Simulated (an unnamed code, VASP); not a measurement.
# Cross-check of VS2 (armchair VS2 ribbon N=9 bare edges) between VASP and the unnamed code, part 3 of 3

Aim: how closely do two programs agree when they are given the same cell, functional and k mesh? Of the first pair: The structure shown is the start of the unnamed-code relaxation below; VASP solves that cell, so the two are compared at the walk's first step.

VASP 6.6.1 and the unnamed code.

So far. Step 4 (Comparison): The forces differ by 126 meV/Å r.m.s., which is 26.5 % of the r.m.s. force of 0.475 eV/Å (both taken over all components). Moments aren't recorded for both runs of this pair, so they may hold unlike magnetic states. Step 5 (unnamed code: relaxation, PBE): This is the run of step 2 again, met here at its other cell.

### 6. VASP: single point, PBE, cell relaxed in part, pair 2

Level of this step: PBE, spin-polarised from a ferrimagnetic start; plane waves and PAW (V_sv, S) (VASP).

The same cell, functional, mesh and smearing now go to VASP, with its own data sets.

Input file INCAR:

```
SYSTEM = VS2
PREC = Accurate
ENCUT = 500
EDIFF = 1E-06
NELM = 200
ISMEAR = -1
SIGMA = 0.05
LREAL = .FALSE.
ALGO = Normal
GGA = PE
NBANDS = 132
ISPIN = 2
MAGMOM = 0.27 -0.35 -0.53 -0.35 0.27 0.1 -0.49 -0.49 0.1 -0.31 -0.31 -0 -0 0.02 0.02 -0 -0 -0.31 -0.31 -0.02 -0.02 0.02 0.02 0.02 0.02 -0.02 -0.02
LASPH = .TRUE.
LMAXMIX = 4
LORBIT = 11
LWAVE = .FALSE.
LCHARG = .FALSE.
ISIF = 2
GGA_COMPAT = .FALSE.
KPAR = 4
```

Input file POSCAR:

```
VS2
1.0
   19.6800000000      0.0000000000      0.0000000000
    0.0000000000      9.9800000000      0.0000000000
    0.0000000000      0.0000000000      5.4655449150
V S
9 18
Direct
    0.2004454775      0.5000000000      0.0048073474
    0.3366418859      0.5000000000      0.0080238201
    0.5000000000      0.5000000000      0.0107443943
    0.6633581141      0.5000000000      0.0080238201
    0.7995545225      0.5000000000      0.0048073474
    0.2590545907      0.5000000000      0.4867593426
    0.4178754518      0.5000000000      0.5098040639
    0.5821245482      0.5000000000      0.5098040639
    0.7409454093      0.5000000000      0.4867593426
    0.1723946533      0.6356640368      0.3234497142
    0.1723946533      0.3643359632      0.3234497142
    0.3389585443      0.6501855629      0.3347479372
    0.3389585443      0.3498144371      0.3347479372
    0.5000000000      0.6476859213      0.3459230897
    0.5000000000      0.3523140787      0.3459230897
    0.6610414557      0.6501855629      0.3347479372
    0.6610414557      0.3498144371      0.3347479372
    0.8276053467      0.6356640368      0.3234497142
    0.8276053467      0.3643359632      0.3234497142
    0.2592759317      0.6603274312      0.8181442017
    0.2592759317      0.3396725688      0.8181442017
    0.4193923232      0.6481756789      0.8433132149
    0.4193923232      0.3518243211      0.8433132149
    0.5806076768      0.6481756789      0.8433132149
    0.5806076768      0.3518243211      0.8433132149
    0.7407240683      0.6603274312      0.8181442017
    0.7407240683      0.3396725688      0.8181442017
```

Input file KPOINTS:

```
Automatic mesh
0
Gamma
1 1 15
0 0 0
```

The projector-augmented-wave data sets are V_sv and S (PBE family, release 64).

On the command line:

```sh
$ mpirun -np 4 vasp_std
```

The log of the run:

```text
[banner, memory and clock lines left out]
running    4 mpi-ranks, on    1 nodes
[...]
[... a notice as in an earlier step ...]

 LDA part: xc-table for (Slater+PW92), standard interpolation
 POSCAR, INCAR and KPOINTS ok, starting setup
[...]
entering main loop
       N       E                     dE             d eps       ncg     rms          rms(c)
DAV:   1     0.219627544072E+04    0.21963E+04   -0.11512E+05  5504   0.142E+03
DAV:   2     0.402165380913E+02   -0.21561E+04   -0.21009E+04  5148   0.379E+02
DAV:   3    -0.196375763683E+03   -0.23659E+03   -0.23032E+03  5468   0.113E+02
DAV:   4    -0.206793773348E+03   -0.10418E+02   -0.10343E+02  5224   0.239E+01
[...]
DAV:  41    -0.173665301345E+03   -0.27154E-05   -0.25027E-07  2544   0.149E-03    0.147E-03
DAV:  42    -0.173665305109E+03   -0.37634E-05   -0.56997E-07  2872   0.117E-03    0.932E-04
DAV:  43    -0.173665305877E+03   -0.76783E-06   -0.15330E-07  2440   0.101E-03
   1 F= -.17366531E+03 E0= -.17362629E+03  d E =-.780417E-01  mag=    -3.9639
```

OUTCAR, selected parts (step 6):

```text
  Total       -0.2036700      0.3050798     -0.2335040      0.0000000      0.0000000      0.0000000
  in kB       -0.3039824      0.4553392     -0.3485105      0.0000000      0.0000000      0.0000000
  external PRESSURE =      -0.0657179 kB  Pullay stress =       0.0000000 kB

 POSITION                                       TOTAL-FORCE (eV/Angst)
 -----------------------------------------------------------------------------------
      3.94477      4.99000      0.02627        -0.010862     -0.000000      0.004043
      6.62511      4.99000      0.04385         0.002633     -0.000000     -0.006464
      9.84000      4.99000      0.05872         0.000000     -0.000000     -0.001167
     13.05489      4.99000      0.04385        -0.002633     -0.000000     -0.006464
     15.73523      4.99000      0.02627         0.010862     -0.000000      0.004043
      5.09819      4.99000      2.66041         0.000248     -0.000000      0.013452
      8.22379      4.99000      2.78636         0.004516     -0.000000     -0.001462
     11.45621      4.99000      2.78636        -0.004516     -0.000000     -0.001462
     14.58181      4.99000      2.66041        -0.000248     -0.000000      0.013452
      3.39273      6.34393      1.76783        -0.004990     -0.001185      0.000597
      3.39273      3.63607      1.76783        -0.004990      0.001185      0.000597
      6.67070      6.48885      1.82958         0.002017      0.007234      0.000915
      6.67070      3.49115      1.82958         0.002017     -0.007234      0.000915
      9.84000      6.46391      1.89066         0.000000      0.007751     -0.000074
[...]
-----------------------------------------------------------------------------------
    total drift:                                0.000000     -0.000000     -0.002859

  FREE ENERGIE OF THE ION-ELECTRON SYSTEM (eV)
  ---------------------------------------------------
  free  energy   TOTEN  =      -173.6653058767 eV

  energy  without entropy=     -173.5872641823  energy(sigma->0) =     -173.62628503

 magnetization (x)
# of ion       s       p       d       tot
------------------------------------------
    1        0.006   0.000   0.314   0.321
    2       -0.004  -0.005  -0.397  -0.406
    3       -0.006  -0.007  -0.589  -0.603
    4       -0.004  -0.005  -0.397  -0.406
    5        0.006   0.000   0.314   0.321
    6        0.002   0.000   0.107   0.110
    7       -0.006  -0.007  -0.549  -0.562
    8       -0.006  -0.007  -0.549  -0.562
    9        0.002   0.000   0.107   0.110
   10       -0.011  -0.315   0.000  -0.326
   11       -0.011  -0.315   0.000  -0.326
   12       -0.001   0.003   0.000   0.002
   13       -0.001   0.003   0.000   0.002
[...]
--------------------------------------------------
tot         -0.058  -1.202  -1.639  -2.899

[... 1 part as in an earlier step ...]

[... 2 further parts left out ...]
[key lines of the parts left out:]
E-fermi :  -0.3795
```

### 7. Differences

What differs besides the data sets and the points named for the pairs above, as far as they apply: the cutoff is 420 eV in the unnamed code and 500 eV in VASP; the unnamed code's pressure holds a Pulay correction, VASP's none; site moments are counted in spheres of each program's own size. Total energies have different zeros and are not compared.

Both answers:

```
          quantity  unnamed  VASP  difference
    pressure (GPa)    0.03  -0.01       +0.04
 total moment (μB)   -3.93  -3.96       +0.03
 moment on V3 (μB)   -0.53  -0.60       +0.07
 moment on V8 (μB)   -0.49  -0.56       +0.07
 moment on V7 (μB)   -0.49  -0.56       +0.07
 moment on V2 (μB)   -0.35  -0.41       +0.05
 moment on V4 (μB)   -0.35  -0.41       +0.05
moment on S10 (μB)   -0.31  -0.33       +0.01
moment on S11 (μB)   -0.31  -0.33       +0.01
moment on S18 (μB)   -0.31  -0.33       +0.01
```

The largest component of a force difference here is 9 meV/Å.

### 8. Outcome

```yaml
r_m_s_force_difference_single_point_pbe_start_cell_pair_1: 27 % of the r.m.s. force
difference_in_total_moment_single_point_pbe_cell_relaxed_in_part_pair_2: 0.030 μB
```

What this shows: The r.m.s. force difference is 27 % of the r.m.s. force (single point, PBE, start cell, pair 1), beyond the 3 % picked in this series as the mark of a large difference. What causes the difference of the single point, PBE, start cell, pair 1 pair stays open here. How closely two codes agree says nothing of how well the functional describes the real material.

[Lines on the potential files, build, host, timing and source positions are cut from VASP's logs without a mark.]

[Logs are printed without paths, hosts, clocks, repeated set-up lines and the standing remarks that a program may print on its own settings, such as how far it seeks lower states.]

[Hosts, paths, dates, database ids (printed as entryN), source tags and the programs' standing remarks are cut or masked in the printed files.]

[VASP runs that did not converge can be left out without a line of their own.]
